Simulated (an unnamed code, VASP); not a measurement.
**GePt: VASP beside the unnamed code**

Wanted: the spread between two codes on one cell, functional and k mesh. The cell is generated by rule, not measured, and may not be a known phase. The cell is taken from a series of runs on this material, whose earlier steps may have relaxed, scaled, displaced or heated it; both programs get it as it stands.

Program: the unnamed code. Level of theory: plane waves, with VASP 6.6.1 beside it; r2SCAN. Results are calculated unless marked as measured.

The structure was built from a prototype and need not be the compound's stable phase.

### 1. The starting structure

The structure is orthorhombic, space group Cmmm (No. 65). Conventional cell: a = 6.314 Å, b = 6.314 Å, c = 3.157 Å, α = 90.00°, β = 90.00°, γ = 90.00°. Pt has 8 Ge at 2.70 to 2.77 Å and 1 Pt at 2.88 Å nearest. Nearest to Ge lie 8 Pt at 2.70 to 2.77 Å and 1 Ge at 3.00 Å. Farther neighbours are not listed.

### 2. The unnamed code: single point, r2SCAN, pair 1

The unnamed code runs on its default PAW (the set named soft_2) files.

A single point takes one fixed geometry, so differences don't come from the geometry; what else differs is listed under the comparison.

The input, input.yaml:

```yaml
crystal:
  lattice:
    - [-3.1569466852, 0.0, 0.0]
    - [0.0, -3.1569466852, -3.1569466852]
    - [0.0, -3.1569466852, 3.1569466852]
  atoms:
    - { symbol: Pt, position: [0.0, 0.5221733235, 0.4778266765] }
    - { symbol: Pt, position: [0.0, -0.0221733235, 0.0221733235] }
    - { symbol: Ge, position: [0.5, 0.0127285829, 0.5127285829] }
    - { symbol: Ge, position: [0.5, 0.4872714171, -0.0127285829] }
kpoints:
  mp_grid: { grid: [14, 10, 10] }
hamiltonian:
  xc: r2scan
scf:
  occupations: { method: methfessel_paxton, width: 0.2 }
output:
  forces: true
  stress: true
  eigenvalues: true
  write_density: true
  write_potential: true
  elf: true
  volumetric_format: npy
```

Launch:

```console
> dft run input.yaml --threads 4 --pin off --max-ram 7168MiB --backend cpu --events-out ev --progress --plain --runs-dir out
```

Numbers of over 12 decimals in the logs are rounded to 6 here.

Log:

```text
Engine: dft, aarch64-unknown-linux-gnu
Pseudopotentials: kind: paw
Pseudopotential: Pt, paw, valence charge 18, recommended cutoff 500 eV (meta_gga), Pt.paw
Pseudopotential: Ge, paw, valence charge 14, recommended cutoff 500 eV (meta_gga), Ge.paw
Functional definition: r2SCAN
  parameter k0 = 0.174
  parameter k1 = 0.065
  parameter a1 = 4.9479
  exchange = r2scan_x(k0 = k0, k1 = k1, a1 = a1)
  correlation = r2scan_c
Crystal: 4 atoms, lattice volume = 62.926 Å³
Basis set: ecut = 500 eV, 1583 PW (Γ), exchange–correlation on 96×144×144 points (64 copies of the dense FFT grid, shifted against one another)
Bands: 39, of which v1, the nominal top of the filled ones, is band 32 counted from 1 (31 counted from 0)
Symmetry: 8 space group operations
Space group: Cmmm (ITA 65), of the structure as read, at distance tolerance 4.0e-5 Å
k-points: 248 of 1400
Non-local potential: Pt, projectors of the file, l = 0: 3, l = 1: 2, l = 2: 2, l = 3: 1
Non-local potential: Ge, projectors of the file, l = 0: 2, l = 1: 2, l = 2: 3, l = 3: 1
PAW form: soft (Blöchl's): semilocal exchange-correlation on the pseudo side does not see the compensation charge
PAW frozen core: Pt, regenerated for the run's functional (the file was generated under x = pbe(κ = 0.804, μ = 0.219515), c = pbe(β = 0.066725))
PAW frozen core: Ge, regenerated for the run's functional (the file was generated under x = pbe(κ = 0.804, μ = 0.219515), c = pbe(β = 0.066725))
PAW one-centre angular grid: Pt, 590 points (default); XC on 160 Gauss nodes
PAW one-centre angular grid: Ge, 590 points (default); XC on 160 Gauss nodes
Initial density: superposition of atomic densities (neutral atoms: chi_scale 0, normalization atom), corrected by the library's trained network
Initial wavefunctions: pseudopotential atomic-orbital guess
Functional: x = r2scan, c = r2scan; τ floored in thin density (d = 2e-4 eV/Å³)
SCF iter   1: F=—  HF=-33679.453574 eV  |F-HF|=—  |Δ(HF+E_count)|=         —  Δρ=1.08e-2  dr2=6.38e-2  dr2_τ=2.09e-2  ethr=1.77e-3  ⟨swp⟩=5.0  Hψ=32850  notcnv=0
preconditioner: auto → Kerker (q_TF=auto, 2.736 Å⁻¹)  [metal: Δε(μ)=0.011 eV  Ē_g=18.103 eV  σ=0.200 eV  W_gap=0.05  n_scr=18 (ndim 8)  ℏωp=32.4 eV  f_vac=0.000  D(μ)=1.90/eV (n_scr^D=10)]
SCF iter   2: F=—  HF=-33679.476277 eV  |F-HF|=—  |Δ(HF+E_count)|=   2.27e-2  S|Δr|=    0.00e0  Δρ=4.22e-3  dr2=7.11e-3  dr2_τ=1.76e-3  ethr=9.97e-5  ⟨swp⟩=2.0  Hψ=17618  notcnv=0
SCF iter   3: F=—  HF=-33679.477691 eV  |F-HF|=—  |Δ(HF+E_count)|=   1.41e-3  S|Δr|=    0.00e0  Δρ=1.74e-3  dr2=8.28e-4  dr2_τ=8.76e-5  ethr=1.11e-5  ⟨swp⟩=2.0  Hψ=12067  notcnv=0
SCF iter   4: F=—  HF=-33679.478242 eV  |F-HF|=—  |Δ(HF+E_count)|=   5.51e-4  S|Δr|=    0.00e0  Δρ=5.26e-4  dr2=1.21e-4  dr2_τ=1.17e-5  ethr=1.29e-6  ⟨swp⟩=2.0  Hψ=14986  notcnv=0
SCF iter   5: F=—  HF=-33679.478304 eV  |F-HF|=—  |Δ(HF+E_count)|=   6.19e-5  S|Δr|=    0.00e0  Δρ=2.13e-4  dr2=2.72e-5  dr2_τ=7.09e-7  ethr=1.88e-7  ⟨swp⟩=2.0  Hψ=15241  notcnv=0
SCF iter   6: F=—  HF=-33679.478348 eV  |F-HF|=—  |Δ(HF+E_count)|=   4.38e-5  S|Δr|=    0.00e0  Δρ=3.85e-5  dr2=4.00e-7  dr2_τ=1.50e-7  ethr=4.25e-8  ⟨swp⟩=2.0  Hψ=15227  notcnv=0
SCF iter   7: F=—  HF=-33679.478349 eV  |F-HF|=—  |Δ(HF+E_count)|=   6.11e-7  S|Δr|=    0.00e0  Δρ=1.27e-5  dr2=1.18e-7  dr2_τ=5.14e-9  ethr=1.56e-10  ⟨swp⟩=12.0  Hψ=63409  notcnv=0
SCF iter   8: F=-33679.478349 eV  HF=-33679.478349 eV  |F-HF|=1.30e-9  |Δ(HF+E_count)|=   6.15e-8  S|Δr|=    0.00e0  Δρ=3.53e-6  dr2=1.09e-8  dr2_τ=6.93e-10  ethr=1.56e-10  ⟨swp⟩=7.1  Hψ=53799  notcnv=0
SCF 1 converged in 8 iterations: F = -33679.478349 eV  dr2 = 1.09e-8
  greatest PAW one-centre occupation: 1.000 electrons in one spin orbital (limit 2), on the Pt atom at site 1 (counted from 0), in its partial waves of l = 0
SCF converged after 8 iterations
Stability not checked: this state was not tested for a lower state beside it, because cold or Methfessel-Paxton smearing, or corrected tetrahedra, fill the levels in a way that the test cannot read (fill_not_monotonic; see scf.lower_state_search)
Free energy (F): -33679.478349 eV
Harris-Foulkes:  -33679.478349 eV  (|F-HF|=1.30e-9)
Internal energy: -33679.476738 eV  (E = F + TS)
E sigma→0 (E₀):  -33679.477946 eV
Entropy (-TS):   -0.001610 eV (-0.403 meV/atom)
Fermi energy:    18.196438 eV
--- Per-component energies (eV) ---
  E_band       = -533.780724
  E_kinetic    = 1502.252093
  E_local      = -7110.100427  (includes V_loc(G=0)·N_el)
  E_nonlocal   = 1243.003924
  E_hartree    = 2918.290197
  E_xc         = -639.873604
  E_vxc        = -814.401407  (∫ρ·V_xc dr)
  E_paw        = -23026.491734  (= ΣΔE_a)
  E_vpaw       = -1242.867429  (= ΣTr[D̂ρ^β])
  E_aug_tail   = 0.000329  (compensation charges beyond the density's cutoff)
  E_vtau       = 51.755473  (kinetic-family band-sum trace: ∫τ·v_τ [+ j·A + Jᵃ·Aᵃ] dr)
  E_ewald      = -8563.922996
  E_core_change = -2.634520  (= ΣΔE_core)
  E_smearing   = -0.001610  (= −TS)
  E_closure    = -0.000000  (closes the sum)
  Σ components = -33679.478349   (vs F -33679.478349, Δ=0.00e0)
--- Forces (eV/Å), atoms counted from 1 ---
  atom   1  Pt     0.00000000     0.00000000     0.10774059
  atom   2  Pt     0.00000000     0.00000000    -0.10774059
  atom   3  Ge     0.00000000    -0.00711353     0.00000000
  atom   4  Ge     0.00000000     0.00711353     0.00000000
  max |Σ_I F_I| component: 1.39e-17 eV/Å
--- Stress (GPa, compression-positive) ---
       -0.379433       0.000000       0.000000
        0.000000      -0.278113       0.000000
        0.000000       0.000000       3.162310
  P = ⅓ Tr σ = 0.8349 GPa (8.349 kbar)
--- Band table (eV; the first three rows and the last of 248) ---
  k-point 0: bands = [... 28 lower, 15.8127, 15.9303, 16.5222, 18.1870, 19.0650, 20.0666, 20.1515, 20.7935, ... 3 higher]
  k-point 1: bands = [... 28 lower, 15.7645, 15.7857, 16.5861, 18.3206, 19.2933, 19.8890, 20.2817, 20.6225, ... 3 higher]
  k-point 2: bands = [... 28 lower, 15.3942, 15.6881, 16.7630, 18.3555, 19.3732, 19.7633, 20.8550, 20.8566, ... 3 higher]
  k-point 247: bands = [... 28 lower, 14.9274, 15.1804, 16.7864, 16.8372, 18.1480, 18.3157, 19.3090, 19.3549, ... 3 higher]
```

The job ended after 46 s (4 threads of Arm Neoverse N1, shared host; peak memory 0.89 GiB).

In the SCF lines HF is the Harris–Foulkes energy and dr2 the Hartree energy of the density residual, in eV; the loop may stop once dr2 is under the threshold and the program's other checks hold. Hψ counts applications of the Hamiltonian.

The run ends at a pressure of 0.83 GPa, with forces up to 0.11 eV/Å.

### 3. VASP: single point, r2SCAN, pair 1

The same cell, functional, mesh and smearing now go to VASP, with its own data sets.

Lines of VASP's logs that name or quote its potential files are left out.

The input, INCAR:

```
SYSTEM = GePt
PREC = Accurate
ENCUT = 550
EDIFF = 1E-06
NELM = 120
ISMEAR = 1
SIGMA = 0.2
LREAL = .FALSE.
ALGO = Normal
METAGGA = R2SCAN
LASPH = .TRUE.
NBANDS = 30
LORBIT = 11
LWAVE = .FALSE.
LCHARG = .FALSE.
ISIF = 2
GGA_COMPAT = .FALSE.
LMIXTAU = .TRUE.
KPAR = 2
```

The input, POSCAR:

```
GePt
1.0
   -3.1569466852      0.0000000000      0.0000000000
    0.0000000000     -3.1569466852     -3.1569466852
    0.0000000000     -3.1569466852      3.1569466852
Pt Ge
2 2
Direct
    0.0000000000      0.5221733235      0.4778266765
    0.0000000000      0.9778266765      0.0221733235
    0.5000000000      0.0127285829      0.5127285829
    0.5000000000      0.4872714171      0.9872714171
```

The input, KPOINTS:

```
Automatic mesh
0
Gamma
14 10 10
0 0 0
```

PAW data sets: Pt and Ge_d (PBE family, release 64).

Launch:

```console
> mpirun -np 2 vasp_std
```

Log:

```text
[banner, memory and clock lines left out]
running    2 mpi-ranks, on    1 nodes
 distrk:  each k-point on    1 cores,    2 groups
 distr:  one band on    1 cores,    1 groups

 POSCAR found type information on POSCAR PtGe
 POSCAR found :  2 types and       4 ions
|                                                                             |
|               ----> ADVICE to this user running VASP <----                  |
|                                                                             |
|     You enforced a specific xc type in the INCAR file but a different       |
|     [... a line on the potential file left out ...]
|     I HOPE YOU KNOW WHAT YOU ARE DOING!                                     |
|                                                                             |

 LDA part: xc-table for (None), standard interpolation
 POSCAR, INCAR and KPOINTS ok, starting setup
 FFT: planning ... GRIDC
 FFT: planning ... GRID_SOFT
 FFT: planning ... GRID
 WAVECAR not read
 entering main loop
       N       E                     dE             d eps       ncg     rms          rms(c)
DAV:   1     0.361121731565E+03    0.36112E+03   -0.24316E+04 19058   0.434E+03
DAV:   2    -0.688404128766E+02   -0.42996E+03   -0.40972E+03 14946   0.941E+02
DAV:   3    -0.137122844343E+03   -0.68282E+02   -0.65311E+02 16538   0.193E+02
DAV:   4    -0.140262293012E+03   -0.31394E+01   -0.31024E+01 17362   0.461E+01
DAV:   5    -0.140341655616E+03   -0.79363E-01   -0.79329E-01 16748   0.775E+00    0.146E+01
DAV:   6    -0.131262471991E+03    0.90792E+01   -0.62319E+00 15438   0.198E+01    0.912E+00
DAV:   7    -0.130745730598E+03    0.51674E+00   -0.69627E-01 16242   0.624E+00    0.442E+00
DAV:   8    -0.130851966550E+03   -0.10624E+00   -0.26026E-01 15474   0.313E+00    0.164E+00
DAV:   9    -0.130812081661E+03    0.39885E-01   -0.15219E-01 15878   0.266E+00    0.235E-01
DAV:  10    -0.130870199029E+03   -0.58117E-01   -0.31579E-02 15594   0.111E+00    0.140E-01
DAV:  11    -0.130866771960E+03    0.34271E-02   -0.81506E-03 16836   0.566E-01    0.161E-01
DAV:  12    -0.130869550124E+03   -0.27782E-02   -0.11525E-03 15860   0.220E-01    0.560E-02
DAV:  13    -0.130870915062E+03   -0.13649E-02   -0.49039E-04 16530   0.131E-01    0.183E-02
DAV:  14    -0.130870981842E+03   -0.66780E-04   -0.89193E-05 16122   0.676E-02    0.104E-02
DAV:  15    -0.130870981330E+03    0.51228E-06   -0.11470E-05 13922   0.210E-02    0.381E-03
DAV:  16    -0.130870981120E+03    0.20931E-06   -0.48217E-06 14120   0.140E-02
   1 F= -.13087098E+03 E0= -.13087045E+03  d E =-.159198E-02
```

Parts of OUTCAR (step 3):

```text
ion  position               nearest neighbor table
   1  0.000  0.522  0.478-   3 2.70   4 2.70   3 2.70   4 2.70   4 2.77   4 2.77   3 2.77   3 2.77
                             2 2.88   2 3.17   2 3.17   2 3.44
   2  0.000  0.978  0.022-   3 2.70   4 2.70   3 2.70   4 2.70   4 2.77   4 2.77   3 2.77   3 2.77
                             1 2.88   1 3.17   1 3.17   1 3.44
   3  0.500  0.013  0.513-   1 2.70   2 2.70   1 2.70   2 2.70   1 2.77   2 2.77   1 2.77   2 2.77

  LATTYP: Found a simple tetragonal cell.
 ALAT       =     4.4645968179
 C/A-ratio  =     0.7071067812

 Subroutine GETGRP returns: Found  8 space group operations
 (whereof  4 operations were pure point group operations)

The static configuration has the point symmetry C_2v.
 The point group associated with its full space group is D_2h.

 Found    248 irreducible k-points:

   k-points           NKPTS =    248   k-points in BZ     NKDIM =    248   number of bands    NBANDS=     30

   dimension x,y,z NGX =    24 NGY =   36 NGZ =   36
   dimension x,y,z NGXF=    48 NGYF=   72 NGZF=   72

   ENCUT  =  550.0 eV  40.42 Ry    6.36 a.u.   6.04  8.54  8.54*2*pi/ulx,y,z

   NELECT =      48.0000    total number of electrons

 k-points in reciprocal lattice and weights: Automatic mesh
   0.00000000  0.00000000  0.00000000       0.001
   0.07142857  0.00000000  0.00000000       0.001
   0.14285714  0.00000000  0.00000000       0.001
   0.21428571  0.00000000  0.00000000       0.001
   0.28571429  0.00000000  0.00000000       0.001
   0.35714286  0.00000000  0.00000000       0.001
   0.42857143  0.00000000  0.00000000       0.001
   0.50000000  0.00000000  0.00000000       0.001
   0.00000000  0.10000000  0.00000000       0.003
[...]
0.42857143  0.50000000  0.50000000       0.001
   0.50000000  0.50000000  0.50000000       0.001

 average (electrostatic) potential at core
       1 -69.7303       2 -69.7303       3 -74.8738       4 -74.8738

 E-fermi :   9.7936

 k-point     1 :       0.0000    0.0000    0.0000
  band No.  band energies     occupation
    ...
     20       7.2602      2.00000
     21       7.4207      2.00000
     22       7.5370      2.00000
     23       8.1294      2.00000
     24       9.7881      1.04668
     25      10.6535     -0.00000
     26      11.6611     -0.00000
     27      11.7467     -0.00000
     28      12.3890     -0.00000
     29      14.9298      0.00000
    ...

 k-point     2 :       0.0714    0.0000    0.0000
  band No.  band energies     occupation
    ...
     20       7.1248      2.00000
     21       7.2717      2.00000
     22       7.6201      2.00000
     23       8.1719      2.00000
     24       9.5859      2.05738
     25      10.7156     -0.00000
     26      11.0095     -0.00000
     27      11.9657     -0.00000
     28      12.5366     -0.00000
     29      15.0376      0.00000
    ...

 k-point     3 :       0.1429    0.0000    0.0000
  band No.  band energies     occupation
    ...
     21       7.5880      2.00000
     22       8.0399      2.00000
     23       8.2397      2.00000
     24       9.0092      2.00000
     25       9.8556      0.50253
     26      10.8576     -0.00000
     27      12.5519     -0.00000
     28      12.9713     -0.00000
     29      14.7245      0.00000
     30      16.2986      0.00000

  Total       -0.1228397     -0.0767625      1.2976722      0.0000000      0.0000000      0.0000000
  in kB       -3.1276468     -1.9544645     33.0402902      0.0000000      0.0000000      0.0000000
  external PRESSURE =       9.3193930 kB  Pullay stress =       0.0000000 kB

  energy-cutoff  :      550.00
  volume of cell :       62.93
      direct lattice vectors                 reciprocal lattice vectors
    -3.156946685  0.000000000  0.000000000    -0.316761764  0.000000000  0.000000000
     0.000000000 -3.156946685 -3.156946685     0.000000000 -0.158380882 -0.158380882
     0.000000000 -3.156946685  3.156946685     0.000000000 -0.158380882  0.158380882

 POSITION                                       TOTAL-FORCE (eV/Angst)
 -----------------------------------------------------------------------------------
      0.00000     -3.15695     -0.14000         0.000000      0.000000      0.119740
      0.00000     -3.15695     -3.01695         0.000000      0.000000     -0.119740
     -1.57847     -1.65884      1.57847         0.000000     -0.014259      0.000000
     -1.57847     -4.65505      1.57847         0.000000      0.014259      0.000000
 -----------------------------------------------------------------------------------
    total drift:                               -0.000000      0.000000     -0.000000

  FREE ENERGIE OF THE ION-ELECTRON SYSTEM (eV)
  ---------------------------------------------------
  free  energy   TOTEN  =      -130.8709811205 eV

  energy  without entropy=     -130.8693891368  energy(sigma->0) =     -130.87045046

 total charge
# of ion       s       p       d       tot
------------------------------------------
    1        0.624   0.480   8.207   9.312
    2        0.624   0.480   8.207   9.312
    3        1.164   1.014  10.083  12.261
    4        1.164   1.014  10.083  12.261
--------------------------------------------------
tot          3.577   2.988  36.579  43.144

[... 3 further parts left out ...]
```

The run ends at a pressure of 0.93 GPa, with forces up to 0.12 eV/Å.

### 4. Side by side

Known differences besides the potentials themselves: VASP keeps PBE cores, the unnamed code makes them for the functional; the data sets hold 64 valence electrons in the unnamed code (on its default PAW (the set named soft_2) files) and 48 in VASP; the cutoff is 500 eV in the unnamed code and 550 eV in VASP. Total energies have different zeros and are not compared.

Compared:

```tsv
quantity	unnamed code	VASP	difference
pressure (GPa)	0.83	0.93	-0.10
```

Forces (eV/Å; atoms numbered as in POSCAR):

```tsv
atom	unnamed code x, y, z	VASP x, y, z
Pt1	0.000, 0.000, 0.108	0.000, 0.000, 0.120
Pt2	0.000, 0.000, -0.108	0.000, 0.000, -0.120
Ge3	0.000, -0.007, 0.000	0.000, -0.014, 0.000
Ge4	0.000, 0.007, 0.000	0.000, 0.014, 0.000
```

The forces differ by 5.7 meV/Å r.m.s., which is 11.6 % of the r.m.s. force of 0.049 eV/Å (both taken over all components).

(Continued in part 2 of 2.)

[Lines on the potential files, build, host, timing and source positions are cut from VASP's logs without a mark.]

[Logs are printed without paths, hosts, clocks, repeated set-up lines and the standing remarks that a program may print on its own settings, such as how far it seeks lower states.]

[Hosts, paths, dates, database ids (printed as entryN), source tags and the programs' standing remarks are cut or masked in the printed files.]

[VASP runs that did not converge can be left out without a line of their own.]
